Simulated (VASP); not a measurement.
These are PBE GGA with D3 dispersion (Becke-Johnson damping), VASP's PBE PAW potentials (set 64) (plane waves; VASP) values and carry that method's errors.

A VASP calculation is set up with these files.

**KPOINTS**
```
Automatic mesh
0
Gamma
8 8 8
0 0 0
```

INCAR:
```
# general
SYSTEM = KF
PREC   = Accurate
ENCUT  = 520
LREAL  = F
LASPH  = T

# electronic loop
EDIFF  = 1E-6
NELM   = 100
ALGO   = Normal

# smearing
ISMEAR = 0
SIGMA  = 0.05

# functional
GGA    = PE
IVDW   = 12

# ions
IBRION = 2
NSW    = 60
ISIF   = 3
EDIFFG = -0.01

# output
LWAVE  = F
LCHARG = F
```

File POSCAR:
```
KF
1.0
  0.0000000000   2.6735000000   2.6735000000
  2.6735000000   0.0000000000   2.6735000000
  2.6735000000   2.6735000000   0.0000000000
K F
1 1
Cartesian
  0.0000000000   0.0000000000   0.0000000000
  2.6735000000   2.6735000000   2.6735000000
```

POTCAR, in this order: K_sv F (PBE.64 set). Program: vasp_std.

Output of the run:

**OSZICAR**
```
       N       E                     dE             d eps       ncg     rms          rms(c)
DAV:   1     0.117152952178E+03    0.11715E+03   -0.84966E+03   696   0.129E+03
DAV:   2    -0.486834257884E+01   -0.12202E+03   -0.11255E+03   888   0.329E+02
DAV:   3    -0.941948866666E+01   -0.45511E+01   -0.45334E+01   884   0.610E+01
DAV:   4    -0.955204063035E+01   -0.13255E+00   -0.13249E+00  1044   0.922E+00
DAV:   5    -0.955483479307E+01   -0.27942E-02   -0.27940E-02   896   0.121E+00    0.632E+00
DAV:   6    -0.831779584408E+01    0.12370E+01   -0.43491E+00   756   0.184E+01    0.383E+00
DAV:   7    -0.829129527686E+01    0.26501E-01   -0.11955E-01   940   0.312E+00    0.231E+00
DAV:   8    -0.828855964789E+01    0.27356E-02   -0.54542E-02   752   0.277E+00    0.203E-01
DAV:   9    -0.829015265577E+01   -0.15930E-02   -0.60944E-03   944   0.651E-01    0.120E-01
DAV:  10    -0.829070811193E+01   -0.55546E-03   -0.84375E-04   764   0.295E-01    0.576E-02
DAV:  11    -0.829083298306E+01   -0.12487E-03   -0.33018E-04   744   0.151E-01    0.188E-02
DAV:  12    -0.829082613245E+01    0.68506E-05   -0.54209E-05   872   0.639E-02    0.687E-03
DAV:  13    -0.829082569152E+01    0.44093E-06   -0.46386E-06   752   0.219E-02
   1 F= -.86066908E+01 E0= -.86066908E+01  d E =-.860669E+01
```

### OUTCAR
```
------------------------ aborting loop because EDIFF is reached ----------------------------------------
 Edisp (eV)   -0.31587
  FORCE on cell =-STRESS in cart. coord.  units (eV):
  Direction    XX          YY          ZZ          XY          YZ          ZX
  --------------------------------------------------------------------------------------
  Total       0.01443     0.01443     0.01443     0.00000     0.00000     0.00000
  in kB       0.60512     0.60512     0.60512     0.00000     0.00000     0.00000
  external pressure =        0.61 kB  Pullay stress =        0.00 kB
  volume of cell :       38.22
      direct lattice vectors                 reciprocal lattice vectors
     0.000000000  2.673500000  2.673500000    -0.187020759  0.187020759  0.187020759
     2.673500000  0.000000000  2.673500000     0.187020759 -0.187020759  0.187020759
     2.673500000  2.673500000  0.000000000     0.187020759  0.187020759 -0.187020759
  FREE ENERGIE OF THE ION-ELECTRON SYSTEM (eV)
  ---------------------------------------------------
  free  energy   TOTEN  =        -8.6066908432 eV

  energy  without entropy=       -8.6066908432  energy(sigma->0) =       -8.60669084

 reached required accuracy - stopping structural energy minimisation
```
(Selected blocks of OUTCAR.)

The structure comes from a measured KF entry (Fm-3m) of the Crystallography Open Database, whose conditions weren't checked. The relaxation met its stopping criterion at the first step, so the cell is still the starting one.
